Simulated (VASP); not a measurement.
# 1T-SnS2 monolayer and its bilayer, part 3 of 8

What are the lattice, gap and band positions of 1T-SnS2 monolayer, and what does a second sheet change?

VASP 6.6.1, plane waves and PAW; the level of theory is named at each step.

So far. Step 2 (Relaxing the monolayer): The run ended after 5 ionic steps, 0.041 eV below its first step, once forces and stress met EDIFFG = -0.015. Step 3 (A second relaxation): The start already met the threshold, so nothing moved.

### 4. Potential and states of the slab

Level of this step: r2SCAN with rVV10; plane waves and PAW (Sn, S) (VASP).

A static run writes the electrostatic potential without exchange and correlation (LVHAR), which is flat in the vacuum and gives the level to count from. The dipole correction cancels the field that unlike faces would set up across the vacuum.

Contents of INCAR:

```
SYSTEM = SnS2
PREC = Normal
ENCUT = 350
EDIFF = 1E-06
NELM = 120
ISMEAR = 0
SIGMA = 0.03
LREAL = .FALSE.
ALGO = Normal
METAGGA = R2SCAN
LUSE_VDW = .TRUE.
IVDW_NL = 2
BPARAM = 11.95
CPARAM = 0.0093
LASPH = .TRUE.
NBANDS = 14
LORBIT = 11
LWAVE = .FALSE.
LCHARG = .TRUE.
IDIPOL = 3
LDIPOL = .TRUE.
DIPOL = 0.5 0.5 0.5
LVHAR = .TRUE.
LVACPOTAV = .TRUE.
NEDOS = 1500
LELF = .TRUE.
```

Contents of POSCAR:

```
SnS2
1.0
    3.6508652752      0.0000000000      0.0000000000
   -1.8254326376      3.1617420741      0.0000000000
    0.0000000000      0.0000000000     22.0000000000
Sn S
1 2
Direct
    0.0000000000      0.0000000000      0.5000000000
    0.3333333333      0.6666666667      0.4333297516
    0.6666666667      0.3333333333      0.5666702484
```

Contents of KPOINTS:

```
Automatic mesh
0
Gamma
9 9 1
0 0 0
```

Contents of KPOINTS_OPT:

```
Line mode
14
Line-mode
Reciprocal
  0.00000000   0.00000000   0.00000000 GAMMA
  0.50000000   0.00000000   0.00000000 M

  0.50000000   0.00000000   0.00000000 M
  0.33333333   0.33333333   0.00000000 K

  0.33333333   0.33333333   0.00000000 K
  0.00000000   0.00000000   0.00000000 GAMMA
```

Potentials, in the order of the species: Sn and S (PBE family, release 64).

Started as:

```console
$ mpirun -np 4 vasp_std
```

The program printed:

```text
[banner, memory and clock lines left out]
running    4 mpi-ranks, on    1 nodes
 distrk:  each k-point on    4 cores,    1 groups
 distr:  one band on    1 cores,    4 groups

 POSCAR found type information on POSCAR SnS
 POSCAR found :  2 types and       3 ions
 [... a notice as in an earlier step ...]

 [... a notice as in an earlier step ...]

 LDA part: xc-table for (None), standard interpolation
|                                                                             |
|           W    W    AA    RRRRR   N    N  II  N    N   GGGG   !!!           |
|           W    W   A  A   R    R  NN   N  II  NN   N  G    G  !!!           |
|           W    W  A    A  R    R  N N  N  II  N N  N  G       !!!           |
|           W WW W  AAAAAA  RRRRR   N  N N  II  N  N N  G  GGG   !            |
|           WW  WW  A    A  R   R   N   NN  II  N   NN  G    G                |
|           W    W  A    A  R    R  N    N  II  N    N   GGGG   !!!           |
|                                                                             |
|     The number of bands has been changed from the values supplied in        |
|     The orbitals not found in the WAVECAR file will be initialized with     |
|     random numbers, which is usually adequate. For correlated               |
|     calculations, however, you should redo the groundstate calculation.     |
|     I found NBANDS = 14. Now, NBANDS = 16.                                  |
|                                                                             |

 POSCAR, INCAR and KPOINTS ok, starting setup
 FFT: planning ... GRIDC
 FFT: planning ... GRID_SOFT
 FFT: planning ... GRID
 WAVECAR not read
 entering main loop
       N       E                     dE             d eps       ncg     rms          rms(c)
Total rVV10 correction in eV:      0.6413961    24.7213045
DAV:   1     0.735646612111E+02    0.73565E+02   -0.39997E+03   392   0.515E+02
DAV:   2    -0.324963090979E+02   -0.10606E+03   -0.97502E+02   648   0.124E+02
DAV:   3    -0.444524481867E+02   -0.11956E+02   -0.11787E+02   488   0.507E+01
DAV:   4    -0.447239933143E+02   -0.27155E+00   -0.27104E+00   512   0.939E+00
DAV:   5    -0.447311626389E+02   -0.71693E-02   -0.71691E-02   520   0.158E+00    0.844E+00
Total rVV10 correction in eV:      0.6508448    24.7216950
DAV:   6    -0.415898475854E+02    0.31413E+01   -0.11423E+00   520   0.612E+00    0.710E+00
Total rVV10 correction in eV:      0.6605613    24.7213314
DAV:   7    -0.415866445543E+02    0.32030E-02   -0.40506E-01   480   0.321E+00    0.103E+00
Total rVV10 correction in eV:      0.6595676    24.7213692
DAV:   8    -0.415786776172E+02    0.79669E-02   -0.29160E-02   464   0.101E+00    0.985E-01
Total rVV10 correction in eV:      0.6610666    24.7212958
DAV:   9    -0.415800138469E+02   -0.13362E-02   -0.34594E-03   456   0.355E-01    0.860E-02
Total rVV10 correction in eV:      0.6613261    24.7212939
DAV:  10    -0.415801052719E+02   -0.91425E-04   -0.17453E-04   512   0.847E-02    0.826E-02
Total rVV10 correction in eV:      0.6617108    24.7213048
DAV:  11    -0.415802978492E+02   -0.19258E-03   -0.14400E-04   392   0.736E-02    0.448E-02
Total rVV10 correction in eV:      0.6618230    24.7213077
DAV:  12    -0.415803237642E+02   -0.25915E-04   -0.74568E-06   432   0.224E-02    0.211E-02
Total rVV10 correction in eV:      0.6619595    24.7213101
DAV:  13    -0.415804077095E+02   -0.83945E-04   -0.11405E-05   440   0.212E-02    0.141E-02
Total rVV10 correction in eV:      0.6619806    24.7213097
DAV:  14    -0.415804254716E+02   -0.17762E-04   -0.15886E-06   512   0.109E-02    0.429E-03
Total rVV10 correction in eV:      0.6620011    24.7213061
DAV:  15    -0.415804534829E+02   -0.28011E-04   -0.11653E-06   456   0.741E-03    0.476E-03
Total rVV10 correction in eV:      0.6620443    24.7213009
DAV:  16    -0.415805336275E+02   -0.80145E-04   -0.10383E-05   440   0.144E-02    0.551E-03
Total rVV10 correction in eV:      0.6620416    24.7213011
DAV:  17    -0.415805403253E+02   -0.66978E-05   -0.50875E-07   440   0.554E-03    0.305E-03
Total rVV10 correction in eV:      0.6620339    24.7213042
DAV:  18    -0.415805445250E+02   -0.41998E-05   -0.15693E-06   496   0.119E-02    0.167E-03
Total rVV10 correction in eV:      0.6620331    24.7213050
DAV:  19    -0.415805425847E+02    0.19403E-05   -0.11956E-06   488   0.108E-02    0.111E-03
Total rVV10 correction in eV:      0.6620302    24.7213067
DAV:  20    -0.415805434095E+02   -0.82476E-06   -0.22430E-07   368   0.443E-03
|                                                                             |
|           W    W    AA    RRRRR   N    N  II  N    N   GGGG   !!!           |
|           W    W   A  A   R    R  NN   N  II  NN   N  G    G  !!!           |
|           W    W  A    A  R    R  N N  N  II  N N  N  G       !!!           |
|           W WW W  AAAAAA  RRRRR   N  N N  II  N  N N  G  GGG   !            |
|           WW  WW  A    A  R   R   N   NN  II  N   NN  G    G                |
|           W    W  A    A  R    R  N    N  II  N    N   GGGG   !!!           |
|                                                                             |
|     Did not find any points to average over, which means that no vacuum     |
|     field-free region was found. Please increase the size of  your cell     |
|     in the dimension of the dipole correction to obtain accurate            |
|     workfunction values.                                                    |
|                                                                             |

Total rVV10 correction in eV:      0.6620256    24.7213128
Total rVV10 correction in eV:      0.6620273    24.7213100
   1 F= -.41580543E+02 E0= -.41580543E+02  d E =-.417201E-12
 Start KPOINTS_OPT (optional k-point list driver)
k-point batch [1-12\42]
       N       E                     dE             ncg
DAV:   1    -0.431271472243E+03   -0.22986E+04      384
DAV:   2    -0.157356311605E+04   -0.11423E+04      680
DAV:   3    -0.171627850129E+04   -0.14272E+03      520
DAV:   4    -0.171899359214E+04   -0.27151E+01      440
DAV:   5    -0.171907139189E+04   -0.77800E-01      568
DAV:   6    -0.171907281717E+04   -0.14253E-02      520
DAV:   7    -0.171907284083E+04   -0.23664E-04      584
DAV:   8    -0.171907284166E+04   -0.83099E-06      376
[...]
k-point batch [37-42\42]
       N       E                     dE             ncg
DAV:   1     0.176725942806E+04   -0.53833E+03      200
DAV:   2     0.126065977999E+04   -0.50660E+03      288
DAV:   3     0.119173094435E+04   -0.68929E+02      280
DAV:   4     0.119046481629E+04   -0.12661E+01      200
DAV:   5     0.119042555963E+04   -0.39257E-01      296
DAV:   6     0.119042507201E+04   -0.48762E-03      240
DAV:   7     0.119042506468E+04   -0.73348E-05      320
DAV:   8     0.119042506461E+04   -0.65048E-07      200
```

It took 38 s on 4 MPI ranks of Intel Xeon 6975P-C (Granite Rapids), shared host; peak memory 0.72 GiB.

OUTCAR, selected parts (step 4):

```text
The static configuration has the point symmetry D_3d.

 Found     12 irreducible k-points:

   k-points           NKPTS =     12   k-points in BZ     NKDIM =     12   number of bands    NBANDS=     16

   NELECT =      16.0000    total number of electrons

 E-fermi :  -4.2172

 k-point     1 :       0.0000    0.0000    0.0000
  band No.  band energies     occupation
    ...
      4      -5.2238      2.00000
      5      -4.8575      2.00000
      6      -4.8575      2.00000
      7      -4.4559      2.00000
      8      -4.4559      2.00000
      9      -1.3404      0.00000
     10       0.0574      0.00000
     11       1.6013      0.00000
     12       1.6014      0.00000
     13       2.6653      0.00000
    ...

 k-point     2 :       0.1111    0.0000    0.0000
  band No.  band energies     occupation
    ...
      4      -5.8085      2.00000
      5      -5.2396      2.00000
      6      -5.1547      2.00000
      7      -4.9551      2.00000
      8      -4.3573      2.00000
      9      -0.9426      0.00000
     10       0.6626      0.00000
     11       1.5380      0.00000
     12       1.9210      0.00000
     13       2.8835      0.00000
    ...

  Total        0.0160360      0.0160360     -0.0047797      0.0000000      0.0000000      0.0000000
  in kB        0.1011723      0.1011723     -0.0301556      0.0000000      0.0000000      0.0000000
  external PRESSURE =       0.0573963 kB  Pullay stress =       0.0000000 kB

 POSITION                                       TOTAL-FORCE (eV/Angst)
 -----------------------------------------------------------------------------------
      0.00000      0.00000     11.00000         0.000000      0.000000      0.000000
     -0.00000      2.10783      9.53325         0.000000      0.000000     -0.001002
      1.82543      1.05391     12.46675        -0.000000      0.000000      0.001002
 -----------------------------------------------------------------------------------
    total drift:                                0.000000      0.000000      0.000000

  FREE ENERGIE OF THE ION-ELECTRON SYSTEM (eV)
  ---------------------------------------------------
  free  energy   TOTEN  =       -41.5805434095 eV

  energy  without entropy=      -41.5805434095  energy(sigma->0) =      -41.58054341

 vacuum level on the upper side and lower side of the slab         2.751         2.751

[... 9 parts as in an earlier step ...]

[... 5 further parts left out ...]
```

Numbers from this step:

| Item | Value |
| --- | --- |
| electronic steps | 20 |
| Fermi energy | -4.217 eV |
| least gap on mesh and path | 1.951 eV |
| least direct gap on mesh and path | 2.215 eV |
| vacuum levels | 2.751, 2.751 eV |
| ionisation potentials of the upper and lower face | 7.101, 7.101 eV |
| electron affinities of the upper and lower face | 5.150, 5.150 eV |

Electronic bands along the path, in eV, zero at the valence-band top; v1 is the highest filled band, c1 the lowest empty one:

| point | v4 | v3 | v2 | v1 | c1 | c2 | c3 | c4 |
| --- | --- | --- | --- | --- | --- | --- | --- | --- |
| Γ | -0.51 | -0.51 | -0.11 | -0.11 | 3.01 | 4.41 | 5.95 | 5.95 |
| 0.54 of the way | -1.87 | -1.75 | -0.60 | -0.09 | 2.91 | 5.59 | 6.85 | 7.10 |
| M | -2.35 | -2.07 | -0.52 | -0.26 | 1.95 | 5.34 | 6.85 | 7.00 |
| 0.46 of the way | -3.09 | -2.33 | -0.71 | -0.47 | 2.68 | 6.35 | 6.86 | 7.24 |
| K | -3.69 | -3.26 | -0.66 | -0.66 | 3.13 | 6.81 | 6.81 | 8.28 |
| 0.54 of the way | -2.68 | -1.17 | -0.74 | -0.37 | 3.40 | 6.11 | 6.54 | 6.91 |
| Γ | -0.51 | -0.51 | -0.11 | -0.11 | 3.01 | 4.41 | 5.95 | 5.95 |

Of the projections kept (Sn, S), the largest for each band there; the rest of the weight can lie on other orbitals:

| point | v4 | v3 | v2 | v1 | c1 | c2 | c3 | c4 |
| --- | --- | --- | --- | --- | --- | --- | --- | --- |
| Γ | S 0.76 | S 0.76 | S 0.84 | S 0.84 | S 0.52 | Sn 0.74 | Sn 0.87 | Sn 0.87 |
| M | S 0.59 | S 0.71 | S 0.87 | S 0.86 | Sn 0.57 | Sn 0.63 | Sn 0.82 | Sn 0.68 |
| K | S 0.60 | S 0.55 | S 0.88 | S 0.88 | S 0.55 | Sn 0.56 | Sn 0.56 | Sn 0.67 |
| Γ | S 0.76 | S 0.76 | S 0.84 | S 0.84 | S 0.52 | Sn 0.74 | Sn 0.87 | Sn 0.87 |

Zero at the Fermi level. The planar average of the electrostatic potential by height:

| height (Å) | planar average of the electrostatic potential (eV) |
| --- | --- |
| 0 | 6.97 |
| 1 | 6.97 |
| 2 | 6.97 |
| 3 | 6.97 |
| 4 | 6.97 |
| 5 | 6.97 |
| 6 | 6.97 |
| 7 | 6.96 |
| 8 | 6.65 |
| 9 | -0.951 |
| 10 | -6.76 |
| 11 | -8.53 |
| 12 | -6.76 |
| 13 | -0.951 |
| 14 | 6.65 |
| 15 | 6.96 |
| 16 | 6.97 |
| 17 | 6.97 |
| 18 | 6.97 |
| 19 | 6.97 |
| 20 | 6.97 |
| 21 | 6.97 |

Density of states in the PAW spheres, an atom over height of the layer and energy from the Fermi level.

Ten even steps from '0' (0.00 states/eV) to '9' (1.32 states/eV), each cell a mean:
```
000
101
828
939
313
222
111
444
343
111
232
121
131
000
111
010
020
010
141
161
000
000
```
Columns: height of the layer (Å) from 9.5 to 12.5; rows upwards: energy from the Fermi level (eV) from -7.9 to 0.5.

Valence density in the ca plane at fractional y = 0.000, with atoms of Sn within 0.2 Å of it. It is the smooth field of the valence electrons, not physical close to the nuclei.

Values in e/Å³, 6 rows by 16 columns, each cell a mean:
```
0.00 0.00 0.00 0.00 0.00 0.00 0.02 0.13 0.11 0.15 0.09 0.02 0.00 0.00 0.00 0.00
0.00 0.00 0.00 0.00 0.00 0.00 0.06 0.21 0.22 0.24 0.18 0.04 0.00 0.00 0.00 0.00
0.00 0.00 0.00 0.00 0.00 0.01 0.11 0.34 0.19 0.22 0.32 0.07 0.00 0.00 0.00 0.00
0.00 0.00 0.00 0.00 0.00 0.01 0.10 0.30 0.20 0.23 0.28 0.06 0.00 0.00 0.00 0.00
0.00 0.00 0.00 0.00 0.00 0.00 0.04 0.18 0.21 0.22 0.15 0.03 0.00 0.00 0.00 0.00
0.00 0.00 0.00 0.00 0.00 0.00 0.02 0.12 0.07 0.11 0.08 0.01 0.00 0.00 0.00 0.00
```
Columns run along c (16.0 Å, from fractional 0.10 to 0.83 of the cell), rows up along a (3.7 Å). Atoms in or near the plane, at fractional coordinates: Sn at (0.50, 0.00).

ELF in the ca plane at fractional y = 0.000, with atoms of Sn within 0.2 Å of it. It is the smooth field of the valence electrons, not physical close to the nuclei.

Ten even steps from '0' (0.00) to '9' (0.77), each cell a mean:
```
00000000000000000000258999852000000000000000
00000000000000000012468989864210000000000000
00000000000000001356778767877653200010000000
00000000000000014689997434789987420000000000
00000000001100025899997313699998631001100000
00000000000000025799997423799997520000000000
00000000000000012578887656788875310000000000
00000000000000000134578888875431000000100000
00000000000000000001258999863100000000000000
00000000000000000000258999852000000000000000
```
Columns run along c (16.0 Å, from fractional 0.10 to 0.83 of the cell), rows up along a (3.7 Å). Atoms in or near the plane, at fractional coordinates: Sn at (0.50, 0.00).

The map of layer states is cut here 0.5 eV above the Fermi level, so it leaves out the states above that.

The vacuum level lies 7.10 eV above the highest filled level at the upper face; both faces agree, as the slab has next to no dipole.

The program found no field-free point at its default tolerance, but its printed level agrees with the flat part of the planar average.

[end of part 3 of 8]

[Lines on the potential files, build, host, timing and source positions are cut from VASP's logs without a mark.]

[Logs are printed without paths, hosts, clocks, repeated set-up lines and the standing remarks that a program may print on its own settings, such as how far it seeks lower states.]

[Hosts, paths, dates, database ids (printed as entryN), source tags and the programs' standing remarks are cut or masked in the printed files.]

[Runs that stopped without an error message from VASP are left out.]

[In band tables of VASP the shares of atoms and orbitals are scaled to a sum of 1 inside the atoms' spheres.]
